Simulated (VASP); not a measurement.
Here is a VASP 6.6.1 calculation.

INCAR

```
  ALGO = Fast
  EDIFF = 1E-7
  EDIFFG = -0.002
  ENCUT = 520
  GGA = PE
  IBRION = 2
  ISIF = 4
  ISMEAR = 0
  IVDW = 12
  LASPH = T
  LCHARG = F
  LREAL = F
  LWAVE = F
  NELM = 80
  NSW = 80
  PREC = Accurate
  SIGMA = 0.02
```

KPOINTS

```
k-points
0
Gamma
  3 3 3
```

The input POSCAR:

```
MoN2                                    
1.0
    1.5134695029      0.8738020214      3.6991886276
   -1.5134695029      0.8738020214      3.6991886276
   -0.0000000000     -1.7476040505      3.6991886271
  Mo              N             
     1     2
Direct
     0.0102158428217299    0.0102158428217299    0.0102158428207706
     0.2358763156770693    0.2358763156770693    0.2358763156776875
     0.4139078415012044    0.4139078415012044    0.4139078415015455
```

Potentials or basis: VASP PAW PBE potentials, release 64 (Mo_sv, N).

Launch:

```bash
$ cat potpaw_PBE.64/Mo_sv/POTCAR potpaw_PBE.64/N/POTCAR > POTCAR
$ mpirun -np 1 vasp_std > vasp.out
```

**Question.** Estimate the band gap on the k mesh.

**Answer.** None (metal or under the smearing width).

**Question.** Predict the dispersion energy per atom.

**Answer.** -0.328 eV.

Step by step:
```
step  energy change (eV)  largest force (eV/Å)  pressure (GPa)  volume (Å³)
   1              0.0000                1.0003           19.85        29.35
   2             -0.0332                0.4842           12.12        29.35
   3             -0.0354                0.3333           13.59        29.35
   4             -0.0415                0.0778           12.66        29.35
   5             -0.0416                0.0341           12.74        29.35
   6             -0.0416                0.0201           12.64        29.35
   7             -0.0416                0.0040           12.68        29.35
   8             -0.0416                0.0040           12.69        29.35
   9             -0.0416                0.0038           12.69        29.35
  10             -0.0416                0.0023           12.65        29.35
  11             -0.0416                0.0015           12.66        29.35
```

Caveat: the k mesh is coarse (spacing up to 0.82 Å⁻¹), so the values aren't converged; pairwise dispersion overbinds metals, which lowers pressure and volume.

The PBE+D3(BJ) cell relaxation behind this (3 atoms in its input) needed 27 s of wall time on one MPI rank of AMD EPYC 9R45 (Zen 5). The host was shared with other jobs, which can slow a run.
